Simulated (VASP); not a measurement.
VASP runs on ZnSe (zinc blende) share one base input (LDA (Ceperley-Alder, Perdew-Zunger), plane waves, VASP's LDA PAW potentials (set 64)) and change the settings named in each case.

### POSCAR
```
ZnSe
1
    0.0000000000     2.8350000000     2.8350000000
    2.8350000000     0.0000000000     2.8350000000
    2.8350000000     2.8350000000     0.0000000000
Zn Se
1 1
Direct
  0.0000000000   0.0000000000   0.0000000000
  0.2500000000   0.2500000000   0.2500000000
```

### INCAR
```
# general
SYSTEM  = ZnSe
PREC    = Accurate
ENCUT   = 550
LREAL   = .FALSE.
LASPH   = .TRUE.

# electronic loop
EDIFF   = 1E-7
NELM    = 100
ALGO    = Normal
LMAXMIX = 4

# smearing
ISMEAR  = 0
SIGMA   = 0.05

# ions
ISIF    = 2

# output
LWAVE   = .FALSE.
LCHARG  = .FALSE.
```

**KPOINTS**
```
Automatic
0
Gamma
 7 7 7
0 0 0
```

POTCAR, in this order: Zn Se (LDA.64 set). Program: vasp_std.

```json
[
 {"change": "base run", "P (GPa)": "-3.17", "electronic steps": "13"},
 {"change": "LOPTICS = .TRUE., NBANDS = 10, NEDOS = 601", "P (GPa)": "-3.16", "electronic steps": "13"},
 {"change": "LOPTICS = .TRUE., NBANDS = 11, NEDOS = 601", "P (GPa)": "-3.16", "electronic steps": "13"},
 {"change": "LOPTICS = .TRUE., NBANDS = 13, NEDOS = 601", "P (GPa)": "-3.17", "electronic steps": "13"},
 {"change": "LOPTICS = .TRUE., NBANDS = 17, NEDOS = 601", "P (GPa)": "-3.17", "electronic steps": "13"},
 {"change": "LOPTICS = .TRUE., NBANDS = 25, NEDOS = 601", "P (GPa)": "-3.19", "electronic steps": "12"},
 {"change": "LOPTICS = .TRUE., NBANDS = 41, NEDOS = 601", "P (GPa)": "-3.18", "electronic steps": "12"},
 {"change": "LOPTICS = .TRUE., NBANDS = 73, NEDOS = 601", "P (GPa)": "-3.18", "electronic steps": "12"},
 {"change": "LOPTICS = .TRUE., NBANDS = 137, NEDOS = 601", "P (GPa)": "-3.16", "electronic steps": "12"}
]
```

The compound is ZnSe in the zinc blende structure. The cell was not relaxed at this level. Added empty bands don't enter the ground-state pressure of this semiconductor, so the scatter between -3.16 and -3.19 GPa is numerical noise, not an effect of NBANDS or LOPTICS.
